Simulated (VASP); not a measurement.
Level of theory: LDA (Ceperley-Alder, Perdew-Zunger), VASP's LDA PAW potentials (set 64) (plane waves; VASP).

VASP ran on this input.

KPOINTS:
```
Automatic mesh
0
Gamma
10 10 10
0 0 0
```

### INCAR
```
SYSTEM = HgS
PREC = Accurate
ENCUT = 400
EDIFF = 1E-6
NELM = 100
ALGO = Normal
LREAL = .FALSE.
LASPH = .TRUE.
ISMEAR = 1
SIGMA = 0.1
LMAXMIX = 6
LWAVE = .FALSE.
LCHARG = .FALSE.
IBRION = 2
ISIF = 3
NSW = 60
EDIFFG = -0.01
```

### POSCAR
```
HgS
1
    0.0000000000     2.9696650000     2.9696650000
    2.9696650000     0.0000000000     2.9696650000
    2.9696650000     2.9696650000     0.0000000000
Hg S
1 1
Direct
  0.0000000000   0.0000000000   0.0000000000
  0.2500000000   0.2500000000   0.2500000000
```

POTCAR, in this order: Hg S (LDA.64 set). Program: vasp_std.

Output

**OSZICAR**
```
       N       E                     dE             d eps       ncg     rms          rms(c)
DAV:   1     0.988306888633E+02    0.98831E+02   -0.76542E+03  1238   0.101E+03
DAV:   2    -0.226050425301E+01   -0.10109E+03   -0.96486E+02  1417   0.266E+02
DAV:   3    -0.633808553479E+01   -0.40776E+01   -0.40620E+01  1432   0.550E+01
DAV:   4    -0.636984543699E+01   -0.31760E-01   -0.31752E-01  1387   0.502E+00
DAV:   5    -0.637031669931E+01   -0.47126E-03   -0.47125E-03  1447   0.603E-01    0.985E+00
DAV:   6    -0.596741306827E+01    0.40290E+00   -0.86414E-01  1828   0.147E+01    0.749E+00
DAV:   7    -0.595328593924E+01    0.14127E-01   -0.14716E-01  1242   0.327E+00    0.337E+00
DAV:   8    -0.594815837498E+01    0.51276E-02   -0.18623E-02  1332   0.194E+00    0.238E-01
DAV:   9    -0.594773775458E+01    0.42062E-03   -0.25067E-03  1402   0.838E-01    0.678E-02
DAV:  10    -0.594772215180E+01    0.15603E-04   -0.19002E-04  1347   0.161E-01    0.642E-02
DAV:  11    -0.594772309285E+01   -0.94105E-06   -0.10246E-05  1452   0.262E-02    0.695E-02
DAV:  12    -0.594772488390E+01   -0.17911E-05   -0.14833E-05  1262   0.235E-02    0.918E-02
DAV:  13    -0.594776232543E+01   -0.37442E-04   -0.65837E-05  1257   0.503E-02    0.284E-01
DAV:  14    -0.594831641099E+01   -0.55409E-03   -0.89915E-04  1222   0.201E-01    0.888E-01
DAV:  15    -0.594776084500E+01    0.55557E-03   -0.88489E-04  1232   0.201E-01    0.252E-01
DAV:  16    -0.594772144706E+01    0.39398E-04   -0.17889E-04  1267   0.932E-02    0.206E-02
DAV:  17    -0.594772162432E+01   -0.17726E-06   -0.24225E-06  1392   0.139E-02
   1 F= -.59477216E+01 E0= -.59477869E+01  d E =-.594772E+01
       N       E                     dE             d eps       ncg     rms          rms(c)
DAV:   1    -0.705682295288E+01   -0.11091E+01   -0.21111E+01  1287   0.600E+01    0.698E+00
DAV:   2    -0.605619668586E+01    0.10006E+01   -0.26335E+00  1322   0.260E+01    0.237E+00
DAV:   3    -0.597948332320E+01    0.76713E-01   -0.29750E-01  1297   0.566E+00    0.218E+00
DAV:   4    -0.597389787553E+01    0.55854E-02   -0.14373E-02  1322   0.143E+00    0.660E-01
DAV:   5    -0.597278259262E+01    0.11153E-02   -0.18392E-03  1492   0.767E-01    0.351E-01
DAV:   6    -0.597274137992E+01    0.41213E-04   -0.53943E-04  1322   0.240E-01    0.558E-02
DAV:   7    -0.597274349989E+01   -0.21200E-05   -0.40956E-05  1497   0.913E-02    0.305E-02
DAV:   8    -0.597274290111E+01    0.59878E-06   -0.46271E-06  1262   0.228E-02
   2 F= -.59727429E+01 E0= -.59728137E+01  d E =-.250213E-01
       N       E                     dE             d eps       ncg     rms          rms(c)
DAV:   1    -0.606882223036E+01   -0.96079E-01   -0.18515E+00  1247   0.184E+01    0.244E+00
DAV:   2    -0.598812391326E+01    0.80698E-01   -0.19079E-01  1302   0.703E+00    0.991E-01
DAV:   3    -0.597970229749E+01    0.84216E-02   -0.24424E-02  1312   0.185E+00    0.925E-01
DAV:   4    -0.597879354416E+01    0.90875E-03   -0.16094E-03  1292   0.420E-01    0.135E-01
DAV:   5    -0.597865592547E+01    0.13762E-03   -0.54842E-04  1477   0.401E-01    0.323E-02
DAV:   6    -0.597865675621E+01   -0.83074E-06   -0.59244E-05  1277   0.974E-02    0.221E-02
DAV:   7    -0.597865767940E+01   -0.92318E-06   -0.94909E-07   816   0.882E-03
   3 F= -.59786577E+01 E0= -.59787271E+01  d E =-.309361E-01
       N       E                     dE             d eps       ncg     rms          rms(c)
DAV:   1    -0.597885427743E+01   -0.19752E-03   -0.40483E-03  1247   0.849E-01    0.110E-01
DAV:   2    -0.597866588081E+01    0.18840E-03   -0.45130E-04  1312   0.345E-01    0.437E-02
DAV:   3    -0.597864740906E+01    0.18472E-04   -0.58870E-05  1307   0.882E-02    0.407E-02
DAV:   4    -0.597864571231E+01    0.16967E-05   -0.39288E-06  1247   0.232E-02    0.474E-03
DAV:   5    -0.597864541946E+01    0.29285E-06   -0.13400E-06   693   0.202E-02
   4 F= -.59786454E+01 E0= -.59787149E+01  d E =-.309238E-01
       N       E                     dE             d eps       ncg     rms          rms(c)
DAV:   1    -0.597914635823E+01   -0.50065E-03   -0.99786E-03  1247   0.134E+00    0.171E-01
DAV:   2    -0.597870141573E+01    0.44494E-03   -0.10723E-03  1312   0.533E-01    0.682E-02
DAV:   3    -0.597865731388E+01    0.44102E-04   -0.13857E-04  1307   0.136E-01    0.635E-02
DAV:   4    -0.597865314721E+01    0.41667E-05   -0.91692E-06  1297   0.351E-02    0.747E-03
DAV:   5    -0.597865244795E+01    0.69926E-06   -0.33186E-06   997   0.311E-02
   5 F= -.59786524E+01 E0= -.59787218E+01  d E =-.702849E-05
```

OUTCAR:
```
------------------------ aborting loop because EDIFF is reached ----------------------------------------
  FORCE on cell =-STRESS in cart. coord.  units (eV):
  Direction    XX          YY          ZZ          XY          YZ          ZX
  --------------------------------------------------------------------------------------
  Total       -0.0195791     -0.0195791     -0.0195791      0.0000000      0.0000000     -0.0000000
  in kB       -0.6329184     -0.6329184     -0.6329184      0.0000000      0.0000000     -0.0000000
  external PRESSURE =      -0.6329184 kB  Pullay stress =       0.0000000 kB
  volume of cell :       49.56
      direct lattice vectors                 reciprocal lattice vectors
     0.000000000  2.915467691  2.915467691    -0.171499071  0.171499071  0.171499071
     2.915467691  0.000000000  2.915467691     0.171499071 -0.171499071  0.171499071
     2.915467691  2.915467691 -0.000000000     0.171499071  0.171499071 -0.171499071
  FREE ENERGIE OF THE ION-ELECTRON SYSTEM (eV)
  ---------------------------------------------------
  free  energy   TOTEN  =        -5.9786524480 eV

  energy  without entropy=       -5.9788604423  energy(sigma->0) =       -5.97872178

 reached required accuracy - stopping structural energy minimisation
```
(Selected blocks of OUTCAR.)

### CONTCAR
```
HgS
   1.00000000000000
     0.0000000000000000    2.9154676913026436    2.9154676913026436
     2.9154676913026436    0.0000000000000000    2.9154676913026436
     2.9154676913026436    2.9154676913026436   -0.0000000000000000
  Hg              S
     1     1
Direct
     0.0000000000000000    0.0000000000000000    0.0000000000000000
     0.2500000000000000    0.2500000000000000    0.2500000000000000
```

**OUTCAR**
```
 val. band max:        1.9660551272   @ k =   0.1000   0.0000   0.0000

 cond. band min:       2.0702738849   @ k =   0.0000   0.0000   0.0000


 Fermi energy:         2.0622224471

 k-point     1 :       0.0000    0.0000    0.0000
  band No.  band energies     occupation
      1     -11.2781      2.00000
      2      -5.1674      2.00000
      3      -5.1674      2.00000
      4      -5.1674      2.00000
      5      -4.2318      2.00000
      6      -4.2318      2.00000
      7       1.4613      2.00000
      8       2.0703      0.86421
      9       2.0703      0.86421
     10       2.0703      0.86421
     11       7.9311      0.00000
     12       7.9311      0.00000
     13       7.9311      0.00000

 k-point     2 :       0.1000    0.0000    0.0000
  band No.  band energies     occupation
      1     -11.2259      2.00000
      2      -5.1548      2.00000
      3      -5.1424      2.00000
      4      -5.1424      2.00000
      5      -4.2343      2.00000
      6      -4.2343      2.00000
      7       0.7436      2.00000
      8       1.9661      2.04136
      9       1.9661      2.04136
     10       2.6188     -0.00000
     11       7.6158      0.00000
     12       8.0739      0.00000
     13       8.0739      0.00000

 k-point     3 :       0.2000    0.0000    0.0000
  band No.  band energies     occupation
      1     -11.0864      2.00000
      2      -5.0839      2.00000
      3      -5.0804      2.00000
      4      -5.0804      2.00000
      5      -4.2333      2.00000
      6      -4.2333      2.00000
      7      -0.3687      2.00000
      8       1.7039      2.00000
      9       1.7039      2.00000
     10       3.1799     -0.00000
     11       7.3737      0.00000
     12       8.3878      0.00000
     13       8.3878      0.00000

 k-point     4 :       0.3000    0.0000    0.0000
  band No.  band energies     occupation
      1     -10.9086      2.00000
      2      -5.0137      2.00000
      3      -5.0137      2.00000
...
```

Energy and stress use the plane-wave basis of the starting cell. Unless said otherwise, spin-orbit coupling is left out, though it shifts the bands of the heavy elements here.

The structure comes from a computed database's HgS entry (F-43m); how it stands against other phases isn't given here. This run relaxes it. Symmetry was kept, so distortions that lower it aren't found.
